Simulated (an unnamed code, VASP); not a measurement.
# TiO2 in two plane-wave programs

Aim: how closely do two programs agree when they are given the same cell, functional and k mesh? The cell is taken from a series of runs on this material, whose earlier steps may have relaxed, scaled, displaced or heated it; both programs get it as it stands.

Method: plane waves, with VASP 6.6.1 beside it; PBE, in the unnamed code.

### 1. The structure

The cell holds 3 atoms: 1 Ti and 2 O. Its edges and angles: a = 3.026 Å, b = 3.026 Å, c = 28.700 Å, α = 90.0°, β = 90.0°, γ = 120.0°. Vacuum lies along c.

Structure file:

```xyz
3
Lattice="3.0257 0.0000 0.0000 -1.5129 2.6204 0.0000 0.0000 0.0000 28.7000" Properties=species:S:1:pos:R:3
Ti    0.0000    1.7469   10.0000
O     1.5129    0.8735   11.1122
O     1.5129    0.8735    8.8878
```

### 2. VASP: zone-centre phonons, PBE

Second derivatives magnify differences that forces hide, and they need a tight electronic threshold.

Lines of VASP's logs that name or quote its potential files are left out.

Contents of INCAR:

```
SYSTEM = TiO2
PREC = Accurate
ENCUT = 600
EDIFF = 1E-08
NELM = 120
ISMEAR = 0
SIGMA = 0.01
LREAL = .FALSE.
ALGO = Normal
GGA = PE
NBANDS = 18
LASPH = .TRUE.
LORBIT = 11
LWAVE = .FALSE.
LCHARG = .FALSE.
ISIF = 2
IBRION = 8
GGA_COMPAT = .FALSE.
EFERMI = MIDGAP
NELMDL = -8
KPAR = 2
```

Contents of POSCAR:

```
TiO2
1.0
    3.0257328798      0.0000000000      0.0000000000
   -1.5128664399      2.6203615390      0.0000000000
    0.0000000000      0.0000000000     28.7000000000
Ti O
1 2
Direct
    0.3333333333      0.6666666667      0.3484320557
    0.6666666666      0.3333333334      0.3871855366
    0.6666666666      0.3333333334      0.3096785747
```

Contents of KPOINTS:

```
Automatic mesh
0
Gamma
12 12 1
0 0 0
```

Potentials, in the order of the species: Ti_sv and O (PBE family, release 64).

Run with:

```console
$ mpirun -np 2 vasp_std
```

Numbers of over 12 decimals in the logs are rounded to 6 here.

The log of the run:

```text
[banner, memory and clock lines left out]
running    2 mpi-ranks, on    1 nodes
 distrk:  each k-point on    1 cores,    2 groups
 distr:  one band on    1 cores,    1 groups

 POSCAR found type information on POSCAR TiO
 POSCAR found :  2 types and       3 ions
 LDA part: xc-table for (Slater+PW92), standard interpolation
 POSCAR, INCAR and KPOINTS ok, starting setup
 FFT: planning ... GRIDC
 FFT: planning ... GRID_SOFT
 FFT: planning ... GRID
 WAVECAR not read
 entering main loop
       N       E                     dE             d eps       ncg     rms          rms(c)
DAV:   1     0.230373240178E+03    0.23037E+03   -0.12182E+04   844   0.117E+03
DAV:   2     0.596653555780E+01   -0.22441E+03   -0.21749E+03   944   0.294E+02
DAV:   3    -0.323433891257E+02   -0.38310E+02   -0.38150E+02  1052   0.123E+02
DAV:   4    -0.338473600531E+02   -0.15040E+01   -0.15008E+01   998   0.242E+01
DAV:   5    -0.339445922167E+02   -0.97232E-01   -0.97193E-01  1054   0.456E+00
DAV:   6    -0.339465558594E+02   -0.19636E-02   -0.19636E-02   938   0.684E-01
DAV:   7    -0.339466098790E+02   -0.54020E-04   -0.54020E-04  1064   0.104E-01
DAV:   8    -0.339466103873E+02   -0.50828E-06   -0.50828E-06   936   0.113E-02    0.198E+01
DAV:   9    -0.281787940851E+02    0.57678E+01   -0.78218E+01   844   0.771E+01    0.223E+01
DAV:  10    -0.266437729767E+02    0.15350E+01   -0.77098E+01   808   0.612E+01    0.946E+00
DAV:  11    -0.254005975343E+02    0.12432E+01   -0.21810E+00   728   0.157E+01    0.535E+00
DAV:  12    -0.249171574128E+02    0.48344E+00   -0.21774E+00   938   0.128E+01    0.188E+00
DAV:  13    -0.249175937474E+02   -0.43633E-03   -0.23507E-01   794   0.433E+00    0.108E+00
DAV:  14    -0.249491067599E+02   -0.31513E-01   -0.34118E-01   896   0.476E+00    0.164E+00
[...]
DAV:  26    -0.249116309312E+02   -0.34020E-05   -0.25114E-07   780   0.373E-03    0.295E-04
DAV:  27    -0.249116332649E+02   -0.23337E-05   -0.13481E-07   774   0.185E-03    0.495E-04
DAV:  28    -0.249116337497E+02   -0.48481E-06   -0.36511E-08   680   0.150E-03    0.164E-04
DAV:  29    -0.249116339179E+02   -0.16818E-06   -0.30491E-09   484   0.525E-04    0.896E-05
DAV:  30    -0.249116340422E+02   -0.12430E-06   -0.16147E-09   510   0.255E-04    0.443E-05
DAV:  31    -0.249116340673E+02   -0.25105E-07    0.28580E-11   446   0.126E-04    0.638E-05
DAV:  32    -0.249116340978E+02   -0.30484E-07   -0.38297E-10   474   0.162E-04    0.144E-05
DAV:  33    -0.249116341046E+02   -0.67835E-08    0.13830E-10   444   0.680E-05
   1 F= -.24911634E+02 E0= -.24911634E+02  d E =0.000000E+00
 Linear response reoptimize wavefunctions to high precision
DAV:   1    -0.249116341061E+02   -0.15630E-08    0.21473E-10   444   0.315E-05
DAV:   2    -0.249116341062E+02   -0.81855E-10    0.22597E-10   432   0.127E-05
 Linear response DOF=           4
 Linear response progress:
  Degree of freedom:   1/  4
       N       E                     dE             d eps       ncg     rms          rms(c)
RMM:   1    -0.705559340799E+00   -0.70556E+00    0.72341E+00  2734   0.126E+02
RMM:   2    -0.689173829118E+00    0.16386E-01   -0.13876E-01  4362   0.340E+00    0.249E-01
RMM:   3    -0.686059793844E+00    0.31140E-02   -0.21811E-02  4990   0.900E-01    0.134E-01
RMM:   4    -0.684982429777E+00    0.10774E-02   -0.13654E-02  5369   0.471E-01    0.285E-02
RMM:   5    -0.685767317457E+00   -0.78489E-03   -0.22474E-03  5752   0.176E-01    0.246E-02
RMM:   6    -0.686768492134E+00   -0.10012E-02   -0.23886E-04  5317   0.717E-02    0.821E-03
RMM:   7    -0.686904428279E+00   -0.13594E-03   -0.74583E-05  5733   0.366E-02    0.290E-03
RMM:   8    -0.686870714623E+00    0.33714E-04   -0.29298E-05  6040   0.170E-02    0.100E-03
RMM:   9    -0.686813006704E+00    0.57708E-04   -0.17871E-05  5850   0.937E-03    0.154E-03
RMM:  10    -0.686863692151E+00   -0.50685E-04   -0.18393E-05  5536   0.556E-03    0.317E-04
RMM:  11    -0.686877197307E+00   -0.13505E-04   -0.22232E-05  6155   0.325E-03    0.790E-05
RMM:  12    -0.686882824633E+00   -0.56273E-05   -0.15465E-05  6180   0.202E-03    0.166E-04
RMM:  13    -0.686879237040E+00    0.35876E-05   -0.12470E-05  6057   0.135E-03    0.372E-05
RMM:  14    -0.686879347621E+00   -0.11058E-06   -0.98313E-06  6236   0.947E-04    0.261E-05
[...]
RMM:  19    -0.686878918540E+00   -0.41729E-06   -0.42000E-06  5458   0.317E-04    0.233E-05
RMM:  20    -0.686878869547E+00    0.48992E-07   -0.37003E-06  5977   0.263E-04    0.261E-05
RMM:  21    -0.686878876292E+00   -0.67448E-08   -0.30460E-06  4582   0.224E-04    0.293E-05
RMM:  22    -0.686878869564E+00    0.67280E-08   -0.27726E-06  4931   0.193E-04    0.309E-05
RMM:  23    -0.686878873967E+00   -0.44026E-08   -0.23393E-06  5055   0.168E-04    0.349E-05
RMM:  24    -0.686878889209E+00   -0.15242E-07   -0.21002E-06  5480   0.147E-04    0.397E-05
RMM:  25    -0.686878893798E+00   -0.45899E-08   -0.17913E-06  5146   0.128E-04    0.382E-05
RMM:  26    -0.686878898731E+00   -0.49330E-08   -0.15399E-06  4501   0.110E-04    0.407E-05
 first order change of Fermi-energy  -0.75104E-04
 force on displaced ion       1 direction 1 :  -7.490   0.012   0.000
 Linear response progress:
  Degree of freedom:   2/  4
       N       E                     dE             d eps       ncg     rms          rms(c)
RMM:   1    -0.101358157947E+01   -0.10136E+01   -0.14314E+00   736   0.126E+02
RMM:   2    -0.992398816852E+00    0.21183E-01   -0.14399E-01  1056   0.313E+00    0.268E-01
RMM:   3    -0.987301510586E+00    0.50973E-02   -0.24037E-02  1183   0.849E-01    0.224E-01
RMM:   4    -0.987324394689E+00   -0.22884E-04   -0.18278E-02  1175   0.560E-01    0.101E-01
RMM:   5    -0.986702577164E+00    0.62182E-03   -0.33092E-03  1257   0.249E-01    0.384E-02
RMM:   6    -0.987691059166E+00   -0.98848E-03   -0.25725E-04  1325   0.932E-02    0.774E-03
RMM:   7    -0.987853766068E+00   -0.16271E-03   -0.64467E-05  1349   0.386E-02    0.319E-03
RMM:   8    -0.987945160263E+00   -0.91394E-04   -0.46635E-06  1389   0.193E-02    0.277E-03
RMM:   9    -0.987961882377E+00   -0.16722E-04   -0.10231E-06  1392   0.110E-02    0.152E-03
RMM:  10    -0.987946597497E+00    0.15285E-04   -0.32383E-06  1322   0.873E-03    0.906E-04
RMM:  11    -0.987924590705E+00    0.22007E-04    0.34506E-08  1350   0.523E-03    0.712E-04
RMM:  12    -0.987940566413E+00   -0.15976E-04    0.99407E-06  1386   0.284E-03    0.340E-04
RMM:  13    -0.987949306903E+00   -0.87405E-05    0.17963E-06  1331   0.216E-03    0.237E-04
RMM:  14    -0.987946113597E+00    0.31933E-05    0.68438E-07  1425   0.108E-03    0.890E-05
RMM:  15    -0.987948306533E+00   -0.21929E-05   -0.32748E-07  1387   0.701E-04    0.777E-05
RMM:  16    -0.987945919392E+00    0.23871E-05    0.51163E-07  1392   0.479E-04    0.268E-05
RMM:  17    -0.987945291216E+00    0.62818E-06    0.44573E-07  1430   0.266E-04    0.372E-05
RMM:  18    -0.987946674918E+00   -0.13837E-05    0.23112E-07  1345   0.185E-04    0.774E-06
RMM:  19    -0.987946768105E+00   -0.93187E-07    0.19781E-09  1383   0.132E-04    0.615E-06
RMM:  20    -0.987946617591E+00    0.15051E-06    0.13430E-07  1415   0.849E-05    0.211E-06
RMM:  21    -0.987946612297E+00    0.52949E-08    0.23768E-07  1425   0.474E-05    0.902E-07
RMM:  22    -0.987946618672E+00   -0.63750E-08   -0.13958E-08  1520   0.272E-05    0.728E-07
 first order change of Fermi-energy   0.17855E-03
 force on displaced ion       1 direction 3 :  -0.000   0.000 -18.436
 Linear response progress:
  Degree of freedom:   3/  4
       N       E                     dE             d eps       ncg     rms          rms(c)
RMM:   1    -0.366189306397E+00   -0.36619E+00    0.17807E-01  5883   0.371E+00
RMM:   2    -0.354917503818E+00    0.11272E-01   -0.12494E-02  4996   0.867E-01    0.186E-01
RMM:   3    -0.356635039453E+00   -0.17175E-02   -0.28132E-03  5810   0.296E-01    0.997E-02
RMM:   4    -0.358463156224E+00   -0.18281E-02   -0.86943E-04  5697   0.185E-01    0.240E-02
RMM:   5    -0.358707849365E+00   -0.24469E-03   -0.36833E-04  6526   0.844E-02    0.591E-03
RMM:   6    -0.358704533617E+00    0.33157E-05   -0.70881E-05  6688   0.381E-02    0.426E-03
RMM:   7    -0.358698487042E+00    0.60466E-05   -0.16266E-05  6619   0.186E-02    0.302E-03
RMM:   8    -0.358694592667E+00    0.38944E-05   -0.98553E-06  6435   0.108E-02    0.656E-04
RMM:   9    -0.358698016688E+00   -0.34240E-05   -0.49768E-06  6749   0.593E-03    0.202E-04
RMM:  10    -0.358700239275E+00   -0.22226E-05   -0.16023E-06  6732   0.319E-03    0.901E-05
RMM:  11    -0.358700148915E+00    0.90360E-07   -0.12615E-06  6770   0.176E-03    0.625E-05
RMM:  12    -0.358699960769E+00    0.18815E-06   -0.31896E-07  6693   0.100E-03    0.493E-05
RMM:  13    -0.358699798789E+00    0.16198E-06   -0.28964E-07  6687   0.586E-04    0.127E-05
RMM:  14    -0.358699802430E+00   -0.36415E-08   -0.11071E-07  6889   0.337E-04    0.148E-05
RMM:  15    -0.358699775106E+00    0.27324E-07   -0.90612E-08  6719   0.191E-04    0.712E-06
RMM:  16    -0.358699764497E+00    0.10609E-07   -0.38481E-08  6800   0.115E-04    0.204E-06
RMM:  17    -0.358699759526E+00    0.49706E-08   -0.45773E-08  6646   0.665E-05    0.336E-06
 first order change of Fermi-energy  -0.89319E-04
 force on displaced ion       2 direction 1 :   2.364   0.010   0.004
 Linear response progress:
  Degree of freedom:   4/  4
       N       E                     dE             d eps       ncg     rms          rms(c)
RMM:   1    -0.416745357762E+00   -0.41675E+00    0.13909E-01  1448   0.364E+00
RMM:   2    -0.402385202927E+00    0.14360E-01   -0.15425E-02  1329   0.836E-01    0.237E-01
RMM:   3    -0.403305327622E+00   -0.92012E-03   -0.19638E-03  1329   0.278E-01    0.146E-01
RMM:   4    -0.403841746908E+00   -0.53642E-03   -0.11929E-03  1278   0.248E-01    0.132E-01
RMM:   5    -0.404382649845E+00   -0.54090E-03   -0.54952E-04  1320   0.161E-01    0.213E-02
RMM:   6    -0.404226665985E+00    0.15598E-03   -0.13671E-04  1470   0.715E-02    0.152E-02
RMM:   7    -0.404236687146E+00   -0.10021E-04   -0.66009E-05  1487   0.414E-02    0.896E-03
RMM:   8    -0.404233670066E+00    0.30171E-05   -0.16765E-05  1630   0.193E-02    0.876E-03
RMM:   9    -0.404236240115E+00   -0.25700E-05   -0.34360E-06  1565   0.994E-03    0.913E-03
RMM:  10    -0.404199816627E+00    0.36423E-04   -0.53591E-06  1438   0.120E-02    0.234E-03
RMM:  11    -0.404164580184E+00    0.35236E-04   -0.64262E-06  1470   0.159E-02    0.121E-02
RMM:  12    -0.404164375377E+00    0.20481E-06    0.60525E-06  1526   0.327E-03    0.132E-02
RMM:  13    -0.404156034960E+00    0.83404E-05    0.13563E-06  1433   0.403E-03    0.981E-03
RMM:  14    -0.404139470398E+00    0.16565E-04   -0.54820E-06  1717   0.114E-02    0.152E-03
[...]
RMM:  18    -0.404137548572E+00    0.18592E-05    0.20026E-07  1526   0.827E-04    0.712E-05
RMM:  19    -0.404136531786E+00    0.10168E-05   -0.40291E-07  1559   0.494E-04    0.114E-04
RMM:  20    -0.404136265875E+00    0.26591E-06   -0.43692E-07  1566   0.224E-04    0.846E-05
RMM:  21    -0.404136054015E+00    0.21186E-06   -0.11865E-08  1488   0.178E-04    0.249E-05
RMM:  22    -0.404136082403E+00   -0.28388E-07   -0.10518E-08  1511   0.123E-04    0.265E-05
RMM:  23    -0.404136013320E+00    0.69083E-07    0.20256E-08  1487   0.793E-05    0.523E-06
RMM:  24    -0.404135977710E+00    0.35610E-07   -0.65131E-08  1553   0.466E-05    0.512E-06
RMM:  25    -0.404135971318E+00    0.63925E-08   -0.29916E-08  1507   0.295E-05    0.116E-06
 first order change of Fermi-energy  -0.22815E+01
 force on displaced ion       2 direction 3 :   0.000  -0.000 -19.163
 Linear response finished
```

Parts of OUTCAR (step 2):

```text
ion  position               nearest neighbor table
   1  0.333  0.667  0.348-   2 2.07   2 2.07   2 2.07   3 2.07   3 2.07   3 2.07
   2  0.667  0.333  0.387-   1 2.07   1 2.07   1 2.07
   3  0.667  0.333  0.310-   1 2.07   1 2.07   1 2.07

  LATTYP: Found a hexagonal cell.
 ALAT       =     3.0257328798
 C/A-ratio  =     9.4853052600

 Subroutine GETGRP returns: Found 12 space group operations
 (whereof  6 operations were pure point group operations)

The static configuration has the point symmetry C_3v.
 The point group associated with its full space group is D_3h.

 Found     19 irreducible k-points:

   k-points           NKPTS =     19   k-points in BZ     NKDIM =     19   number of bands    NBANDS=     18

   dimension x,y,z NGX =    24 NGY =   24 NGZ =  240
   dimension x,y,z NGXF=    48 NGYF=   48 NGZF=  480

   ENCUT  =  600.0 eV  44.10 Ry    6.64 a.u.   6.04  6.04 57.32*2*pi/ulx,y,z

   NELECT =      24.0000    total number of electrons

 k-points in reciprocal lattice and weights: Automatic mesh
   0.00000000  0.00000000  0.00000000       0.007
   0.08333333 -0.00000000  0.00000000       0.042
   0.16666667  0.00000000  0.00000000       0.042
   0.25000000 -0.00000000  0.00000000       0.042
   0.33333333  0.00000000  0.00000000       0.042
   0.41666667  0.00000000  0.00000000       0.042
   0.50000000 -0.00000000  0.00000000       0.021
   0.08333333  0.08333333  0.00000000       0.042
   0.16666667  0.08333333  0.00000000       0.083
[...]
0.33333333  0.25000000  0.00000000       0.083
   0.33333333  0.33333333  0.00000000       0.014

 average (electrostatic) potential at core
       1 -87.7936       2 -80.5733       3 -80.5733

  Total       -4.8590604     -4.8590604      0.0335149      0.0000000      0.0000000      0.0000000
  in kB      -34.2128445    -34.2128445      0.2359801      0.0000000      0.0000000      0.0000000
  external PRESSURE =     -22.7299030 kB  Pullay stress =       0.0000000 kB

  energy-cutoff  :      600.00
  volume of cell :      227.55
      direct lattice vectors                 reciprocal lattice vectors
     3.025732880  0.000000000  0.000000000     0.330498441  0.190813364  0.000000000
    -1.512866440  2.620361539  0.000000000     0.000000000  0.381626728  0.000000000
     0.000000000  0.000000000 28.700000000     0.000000000  0.000000000  0.034843206

 POSITION                                       TOTAL-FORCE (eV/Angst)
 -----------------------------------------------------------------------------------
     -0.00000      1.74691     10.00000         0.000000      0.000000      0.000000
      1.51287      0.87345     11.11222        -0.000000     -0.000000      0.051155
      1.51287      0.87345      8.88778        -0.000000     -0.000000     -0.051155
 -----------------------------------------------------------------------------------
    total drift:                                0.000001     -0.000001     -0.000152

 Eigenvectors and eigenvalues of the dynamical matrix
 ----------------------------------------------------

   1 f  =   21.088002 THz   132.499821 2PiTHz  703.420014 cm-1    87.212927 meV
             X         Y         Z           dx          dy          dz
     -0.000000  1.746908 10.000000    -0.000000    0.000000   -0.000000
      1.512866  0.873454 11.112225     0.000000   -0.000000   -0.707107
      1.512866  0.873454  8.887775     0.000000   -0.000000    0.707107

   2 f  =   15.324282 THz    96.285305 2PiTHz  511.163033 cm-1    63.376110 meV
             X         Y         Z           dx          dy          dz
     -0.000000  1.746908 10.000000    -0.000000   -0.000000    0.633030
      1.512866  0.873454 11.112225     0.000000   -0.000000   -0.547390
      1.512866  0.873454  8.887775     0.000000   -0.000000   -0.547390

   3 f  =    9.761345 THz    61.332340 2PiTHz  325.603425 cm-1    40.369661 meV
             X         Y         Z           dx          dy          dz
     -0.000000  1.746908 10.000000    -0.000011   -0.633458    0.000000
      1.512866  0.873454 11.112225     0.000010    0.547143    0.000000
      1.512866  0.873454  8.887775     0.000010    0.547143    0.000000

   4 f  =    9.761345 THz    61.332340 2PiTHz  325.603425 cm-1    40.369661 meV
             X         Y         Z           dx          dy          dz
     -0.000000  1.746908 10.000000     0.633458   -0.000011   -0.000000
      1.512866  0.873454 11.112225    -0.547143    0.000010   -0.000000
      1.512866  0.873454  8.887775    -0.547143    0.000010   -0.000000

   5 f/i=    0.001980 THz     0.012440 2PiTHz    0.066042 cm-1     0.008188 meV
             X         Y         Z           dx          dy          dz
     -0.000000  1.746908 10.000000    -0.000000   -0.000000   -0.774127
      1.512866  0.873454 11.112225    -0.000000   -0.000000   -0.447620
      1.512866  0.873454  8.887775    -0.000000   -0.000000   -0.447620

   6 f/i=    0.006659 THz     0.041840 2PiTHz    0.222119 cm-1     0.027539 meV
             X         Y         Z           dx          dy          dz
     -0.000000  1.746908 10.000000     0.769233    0.083730   -0.000000
      1.512866  0.873454 11.112225     0.445293    0.048470   -0.000000
      1.512866  0.873454  8.887775     0.445293    0.048470   -0.000000

   7 f/i=    0.006659 THz     0.041840 2PiTHz    0.222119 cm-1     0.027539 meV
             X         Y         Z           dx          dy          dz
     -0.000000  1.746908 10.000000     0.083730   -0.769233    0.000000
      1.512866  0.873454 11.112225     0.048470   -0.445293    0.000000
      1.512866  0.873454  8.887775     0.048470   -0.445293    0.000000

   8 f/i=   11.369936 THz    71.439418 2PiTHz  379.260256 cm-1    47.022258 meV
             X         Y         Z           dx          dy          dz
     -0.000000  1.746908 10.000000     0.000000    0.000000    0.000000
      1.512866  0.873454 11.112225     0.707107    0.000018    0.000000
      1.512866  0.873454  8.887775    -0.707107   -0.000018    0.000000

   9 f/i=   11.369936 THz    71.439418 2PiTHz  379.260256 cm-1    47.022258 meV
             X         Y         Z           dx          dy          dz
     -0.000000  1.746908 10.000000    -0.000000   -0.000000   -0.000000
      1.512866  0.873454 11.112225     0.000018   -0.707107   -0.000000
      1.512866  0.873454  8.887775    -0.000018    0.707107   -0.000000

 ELASTIC MODULI CONTR FROM IONIC RELAXATION (kBar)
 Direction    XX          YY          ZZ          XY          YZ          ZX
 --------------------------------------------------------------------------------
 XX         -23.5680     13.4460    -50.6526     -0.0000     -0.0000     -0.0000
 YY          13.4460    -23.5680    -50.6526      0.0000      0.0000      0.0000
 ZZ         -50.6526    -50.6526   -506.9520      0.0000     -0.0000      0.0000
 XY          -0.0000      0.0000      0.0000    -18.5070      0.0000     -0.0000
 YZ          -0.0000     -0.0000     -0.0000      0.0000      0.0000      0.0000
 ZX          -0.0000      0.0000      0.0000     -0.0000     -0.0000      0.0000
 --------------------------------------------------------------------------------
```

(Part 1 of 2 ends here.)

[Lines on the potential files, build, host, timing and source positions are cut from VASP's logs without a mark.]

[Logs are printed without paths, hosts, clocks, repeated set-up lines and the standing remarks that a program may print on its own settings, such as how far it seeks lower states.]

[Hosts, paths, dates, database ids (printed as entryN), source tags and the programs' standing remarks are cut or masked in the printed files.]

[VASP runs that did not converge can be left out without a line of their own.]
